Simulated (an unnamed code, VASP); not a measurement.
# Cross-check of GaN between VASP and the unnamed code, part 2 of 2

Wanted: the spread between two codes on one cell, functional and k mesh. The cell is taken from a series of runs on this material, whose earlier steps may have relaxed, scaled, displaced or heated it; both programs get it as it stands.

VASP 6.6.1 and the unnamed code.

So far. Step 2 (unnamed code: single point, HSE06): The run ends at a pressure of 1.89 GPa.

### Step 3. VASP: single point, HSE06

Level of this step: HSE06; plane waves and PAW (Ga_d, N) (VASP).

The same cell, functional, mesh and smearing now go to VASP, with its own data sets.

Lines of VASP's logs that name or quote its potential files are left out.

The run reads the wave functions of an earlier VASP run, which isn't shown here.

The input, INCAR:

```
SYSTEM = GaN
PREC = Accurate
ENCUT = 520
EDIFF = 1E-06
NELM = 100
ISMEAR = -1
SIGMA = 0.02
LREAL = .FALSE.
ALGO = Normal
LHFCALC = .TRUE.
AEXX = 0.25
GGA = PE
HFSCREEN = 0.208
LASPH = .TRUE.
NBANDS = 24
PRECFOCK = Fast
LORBIT = 11
LWAVE = .FALSE.
LCHARG = .FALSE.
KPAR = 8
ISIF = 2
```

The input, POSCAR:

```
GaN
1.0
    3.1488999300      0.0000000000      0.0000000000
    0.0000000000      3.1488999300      0.0000000000
    0.0000000000      0.0000000000      4.5463365993
Ga N
2 2
Direct
    0.0000000000      0.0000000000      0.0000000000
    0.5000000000      0.5000000000      0.5000000000
    0.5000000000      0.0000000000      0.7500000000
    0.0000000000      0.5000000000      0.2500000000
```

The input, KPOINTS:

```
Automatic mesh
0
Gamma
6 6 4
0 0 0
```

Potentials, in the order of the species: Ga_d and N (PBE family, release 64).

Launch:

```sh
mpirun -np 8 vasp_std
```

Numbers of over 12 decimals in the logs are rounded to 6 here.

The program printed:

```text
[banner, memory and clock lines left out]
running    8 mpi-ranks, on    1 nodes
 distrk:  each k-point on    1 cores,    8 groups
 distr:  one band on    1 cores,    1 groups

 POSCAR found type information on POSCAR GaN
 POSCAR found :  2 types and       4 ions
|                                                                             |
|           W    W    AA    RRRRR   N    N  II  N    N   GGGG   !!!           |
|           W    W   A  A   R    R  NN   N  II  NN   N  G    G  !!!           |
|           W    W  A    A  R    R  N N  N  II  N N  N  G       !!!           |
|           W WW W  AAAAAA  RRRRR   N  N N  II  N  N N  G  GGG   !            |
|           WW  WW  A    A  R   R   N   NN  II  N   NN  G    G                |
|           W    W  A    A  R    R  N    N  II  N    N   GGGG   !!!           |
|                                                                             |
|     For optimal performance we recommend to set                             |
|       NCORE = 2 up to number-of-cores-per-socket                            |
|     NCORE specifies how many cores store one orbital (NPAR=cpu/NCORE).      |
|     This setting can greatly improve the performance of VASP for DFT.       |
|     The default, NCORE=1 might be grossly inefficient on modern             |
|     multi-core architectures or massively parallel machines. Do your        |
|     Unfortunately you need to use the default for GW and RPA                |
|     calculations (for HF NCORE is supported but not extensively tested      |
|     yet).                                                                   |
|                                                                             |

 LDA part: xc-table for (Slater+PW92), standard interpolation
 found WAVECAR, reading the header
 POSCAR, INCAR and KPOINTS ok, starting setup
 FFT: planning ... GRIDC
 FFT: planning ... GRID_SOFT
 FFT: planning ... GRID
 reading WAVECAR
 the WAVECAR file was read successfully
 initial charge from wavefunction
 entering main loop
       N       E                     dE             d eps       ncg     rms          rms(c)
DAV:   1    -0.294789489588E+02   -0.29479E+02   -0.11953E+00  2072   0.306E+01    0.791E-01
DAV:   2    -0.294765468835E+02    0.24021E-02   -0.14621E-01  2096   0.729E+00    0.587E-01
DAV:   3    -0.294730057602E+02    0.35411E-02   -0.16775E-02  2168   0.257E+00    0.354E-01
DAV:   4    -0.294726567883E+02    0.34897E-03   -0.46398E-03  2128   0.678E-01    0.163E-01
DAV:   5    -0.294724590626E+02    0.19773E-03   -0.21710E-04  1664   0.142E-01    0.912E-02
DAV:   6    -0.294723820552E+02    0.77007E-04   -0.32815E-05  1768   0.537E-02    0.515E-02
DAV:   7    -0.294723550899E+02    0.26965E-04   -0.93104E-06  1728   0.270E-02    0.296E-02
DAV:   8    -0.294723454513E+02    0.96385E-05   -0.30663E-06  1544   0.166E-02    0.173E-02
DAV:   9    -0.294723418318E+02    0.36196E-05   -0.15248E-06  1240   0.110E-02    0.104E-02
DAV:  10    -0.294723407141E+02    0.11177E-05   -0.53277E-07   832   0.715E-03    0.637E-03
DAV:  11    -0.294723402479E+02    0.46616E-06   -0.26875E-07   840   0.529E-03
   1 F= -.29472340E+02 E0= -.29472340E+02  d E =-.363109E-10
```

OUTCAR, selected parts (step 3):

```text
ion  position               nearest neighbor table
   1  0.000  0.000  0.000-   3 1.94   4 1.94   4 1.94   3 1.94
   2  0.500  0.500  0.500-   3 1.94   4 1.94   3 1.94   4 1.94
   3  0.500  0.000  0.750-   1 1.94   2 1.94   2 1.94   1 1.94
   4  0.000  0.500  0.250-   1 1.94   2 1.94   1 1.94   2 1.94

  LATTYP: Found a simple tetragonal cell.
 ALAT       =     3.1488999300
 C/A-ratio  =     1.4437856713

 Subroutine GETGRP returns: Found  8 space group operations
 (whereof  8 operations were pure point group operations)

The static configuration has the point symmetry D_2d.

 Found     30 irreducible k-points:

   k-points           NKPTS =     30   k-points in BZ     NKDIM =    144   number of bands    NBANDS=     24

   dimension x,y,z NGX =    24 NGY =   24 NGZ =   36
   dimension x,y,z NGXF=    48 NGYF=   48 NGZF=   72

   ENCUT  =  520.0 eV  38.22 Ry    6.18 a.u.   5.85  5.85  8.45*2*pi/ulx,y,z

   NELECT =      36.0000    total number of electrons

 k-points in reciprocal lattice and weights: Automatic mesh
   0.00000000  0.00000000  0.00000000       0.007
   0.16666667  0.00000000  0.00000000       0.028
   0.33333333  0.00000000  0.00000000       0.028
   0.50000000  0.00000000  0.00000000       0.014
   0.16666667  0.16666667  0.00000000       0.028
   0.33333333  0.16666667  0.00000000       0.056
   0.50000000  0.16666667  0.00000000       0.028
   0.33333333  0.33333333  0.00000000       0.028
   0.50000000  0.33333333  0.00000000       0.028
[...]
0.50000000  0.33333333  0.50000000       0.028
   0.50000000  0.50000000  0.50000000       0.007

  exchange ACFDT corr.  =         0.00000000  see jH, gK, PRB 81, 115126

 average (electrostatic) potential at core
       1 -56.3291       2 -56.3290       3 -56.8603       4 -56.8603

 E-fermi :   5.0451

 k-point     1 :       0.0000    0.0000    0.0000
  band No.  band energies     occupation
    ...
     14       1.7711      2.00000
     15       1.7711      2.00000
     16       4.5547      2.00000
     17       4.6529      2.00000
     18       4.6529      2.00000
     19       7.7066      0.00000
     20       9.1793      0.00000
     21      13.1059      0.00000
     22      16.6262      0.00000
     23      16.6262      0.00000
    ...

 k-point     2 :       0.1667    0.0000    0.0000
  band No.  band energies     occupation
    ...
     14       0.6372      2.00000
     15       2.0390      2.00000
     16       2.9910      2.00000
     17       4.0539      2.00000
     18       4.5700      2.00000
     19       9.0483      0.00000
     20      10.2068      0.00000
     21      13.9556      0.00000
     22      15.7276      0.00000
     23      16.9318      0.00000
    ...

 k-point     3 :       0.3333    0.0000    0.0000
  band No.  band energies     occupation
    ...
     14      -0.1768      2.00000
     15       0.5905      2.00000
     16       2.6700      2.00000
     17       2.7390      2.00000
     18       4.2450      2.00000
     19      10.9722      0.00000
     20      11.8463      0.00000
     21      14.4223      0.00000
     22      14.9256      0.00000
     23      16.1929      0.00000
    ...

  Total        0.7633041      0.7633041     -0.0685879      0.0000000      0.0000000     -0.0000000
  in kB       27.1286939     27.1286939     -2.4376917      0.0000000      0.0000000     -0.0000000
  external PRESSURE =      17.2732320 kB  Pullay stress =       0.0000000 kB

  energy-cutoff  :      520.00
  volume of cell :       45.08
      direct lattice vectors                 reciprocal lattice vectors
     3.148899930  0.000000000  0.000000000     0.317571222  0.000000000  0.000000000
     0.000000000  3.148899930  0.000000000     0.000000000  0.317571222  0.000000000
     0.000000000  0.000000000  4.546336599     0.000000000  0.000000000  0.219957317

 POSITION                                       TOTAL-FORCE (eV/Angst)
 -----------------------------------------------------------------------------------
      0.00000      0.00000      0.00000         0.000000      0.000000      0.000000
      1.57445      1.57445      2.27317         0.000000      0.000000      0.000000
      1.57445      0.00000      3.40975        -0.000000      0.000000      0.000000
      0.00000      1.57445      1.13658        -0.000000      0.000000      0.000000
 -----------------------------------------------------------------------------------
    total drift:                                0.000003      0.000005      0.000009

  FREE ENERGIE OF THE ION-ELECTRON SYSTEM (eV)
  ---------------------------------------------------
  free  energy   TOTEN  =       -29.4723402479 eV

  energy  without entropy=      -29.4723402479  energy(sigma->0) =      -29.47234025

 total charge
# of ion       s       p       d       tot
------------------------------------------
    1        0.758   0.912  10.209  11.878
    2        0.758   0.912  10.209  11.878
    3        1.221   2.549   0.000   3.770
    4        1.221   2.549   0.000   3.770
--------------------------------------------------
tot          3.958   6.922  20.417  31.297

[... 3 further parts left out ...]
```

The run ends at a pressure of 1.73 GPa.

### Step 4. Side by side

Known differences besides the potentials themselves: exact exchange at q = 0 is treated differently, which shows on coarse meshes; VASP keeps PBE cores, the unnamed code makes them for the functional; the cutoff is 600 eV in the unnamed code and 520 eV in VASP; VASP takes a coarser grid for exact exchange (PRECFOCK = Fast). Total energies have different zeros and are not compared.

The two programs side by side:

```
              quantity  unnamed  VASP  difference
        pressure (GPa)    1.89   1.73       +0.16
gap on the k mesh (eV)   3.038  3.054      -0.015
```

A gap on the mesh is an upper bound, since the band edges may lie between its points.

### Step 5. What came out

```yaml
difference_in_gap_on_the_k_mesh_single_point_hse06: -0.015 eV
```

**Reading.** The difference in gap on the k mesh is -0.015 eV (single point, HSE06), within the 0.08 eV picked in this series as the mark of a large difference. How closely two codes agree says nothing of how well the functional describes the real material.

[Lines on the potential files, build, host, timing and source positions are cut from VASP's logs without a mark.]

[Logs are printed without paths, hosts, clocks, repeated set-up lines and the standing remarks that a program may print on its own settings, such as how far it seeks lower states.]

[Hosts, paths, dates, database ids (printed as entryN), source tags and the programs' standing remarks are cut or masked in the printed files.]

[VASP runs that did not converge can be left out without a line of their own.]
